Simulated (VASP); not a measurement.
Computed with PBE GGA with D4 dispersion, VASP's PBE PAW potentials (set 64) (plane waves; VASP).

VASP ran on this input.

INCAR:
```
ALGO  =  Normal
EDIFF  =  1E-7
ENCUT  =  520
GGA  =  PE
ICHARG  =  11
ISMEAR  =  0
IVDW  =  13
LASPH  =  .TRUE.
LCHARG  =  .FALSE.
LMAXMIX  =  4
LORBIT  =  11
LREAL  =  .FALSE.
LWAVE  =  .FALSE.
NELM  =  100
PREC  =  Accurate
SIGMA  =  0.05
SYSTEM  =  Cu
```

File POSCAR:
```
Cu
1.0
  0.0000000000   1.7888835734   1.7888835734
  1.7888835734   0.0000000000   1.7888835734
  1.7888835734   1.7888835734   0.0000000000
Cu
1
Direct
  0.0000000000   0.0000000000   0.0000000000
```

**KPOINTS**
```
k-points along high-symmetry lines
15
Line-mode
Reciprocal
  0.000000   0.000000   0.000000 ! GAMMA
  0.500000   0.000000   0.500000 ! X

  0.500000   0.000000   0.500000 ! X
  0.625000   0.250000   0.625000 ! U

  0.375000   0.375000   0.750000 ! K
  0.000000   0.000000   0.000000 ! GAMMA

  0.000000   0.000000   0.000000 ! GAMMA
  0.500000   0.500000   0.500000 ! L

  0.500000   0.500000   0.500000 ! L
  0.500000   0.250000   0.750000 ! W

  0.500000   0.250000   0.750000 ! W
  0.500000   0.000000   0.500000 ! X
```

POTCAR, in this order: Cu (PBE.64 set). Program: vasp_std. Read from the step before: CHGCAR.

Output

### OSZICAR
```
       N       E                     dE             d eps       ncg     rms          rms(c)
DAV:   1     0.370221877921E+02    0.37022E+02   -0.59328E+03  1662   0.214E+03
DAV:   2    -0.380448649282E+01   -0.40827E+02   -0.38403E+02  1639   0.201E+02
DAV:   3    -0.421076378712E+01   -0.40628E+00   -0.40579E+00  2063   0.278E+01
DAV:   4    -0.421344811120E+01   -0.26843E-02   -0.26842E-02  2030   0.193E+00
DAV:   5    -0.421347848776E+01   -0.30377E-04   -0.30377E-04  1964   0.164E-01
DAV:   6    -0.421347911188E+01   -0.62412E-06   -0.62386E-06  1985   0.226E-02
DAV:   7    -0.421347912581E+01   -0.13932E-07   -0.14343E-07  1841   0.289E-03
   1 F= -.47903908E+01 E0= -.47902783E+01  d E =-.225035E-03
```

### OUTCAR
```
 val. band max:        8.9602137937   @ k =   0.5000   0.4107   0.5893

 cond. band min:       9.0614310226   @ k =   0.4643   0.0000   0.4643



 k-point     1 :       0.0000    0.0000    0.0000
  band No.  band energies     occupation
      1      -1.6137      2.00000
      2       4.8514      2.00000
      3       4.8514      2.00000
      4       4.8514      2.00000
      5       5.7139      2.00000
      6       5.7139      2.00000
      7      30.8192      0.00000
      8      33.7067      0.00000
      9      33.7067      0.00000

 k-point     2 :       0.0357    0.0000    0.0357
  band No.  band energies     occupation
      1      -1.5502      2.00000
      2       4.8319      2.00000
      3       4.8667      2.00000
      4       4.8667      2.00000
      5       5.6963      2.00000
      6       5.7210      2.00000
      7      30.6042      0.00000
      8      32.9937      0.00000
      9      32.9977      0.00000

 k-point     3 :       0.0714    0.0000    0.0714
  band No.  band energies     occupation
      1      -1.3607      2.00000
      2       4.7747      2.00000
      3       4.9126      2.00000
      4       4.9126      2.00000
      5       5.6449      2.00000
      6       5.7418      2.00000
      7      30.0831      0.00000
      8      31.7113      0.00000
      9      31.7132      0.00000

 k-point     4 :       0.1071    0.0000    0.1071
  band No.  band energies     occupation
      1      -1.0485      2.00000
      2       4.6830      2.00000
      3       4.9882      2.00000
      4       4.9882      2.00000
      5       5.5642      2.00000
      6       5.7755      2.00000
      7      29.4482      0.00000
      8      30.3559      0.00000
      9      30.3559      0.00000

 k-point     5 :       0.1429    0.0000    0.1429
  band No.  band energies     occupation
      1      -0.6199      2.00000
      2       4.5622      2.00000
      3       5.0920      2.00000
      4       5.0920      2.00000
...
```

The density is held fixed in this step, so its total energy and stress have no physical meaning.

The compound is Cu in the fcc structure. It was relaxed first. Cu is a metal: the "val. band max" and "cond. band min" lines give only the highest filled and lowest empty levels among the k-points on this path, so the space between them is no band gap. The filling also comes from these path points alone, so a Fermi level should be taken from a run on a uniform k-mesh.
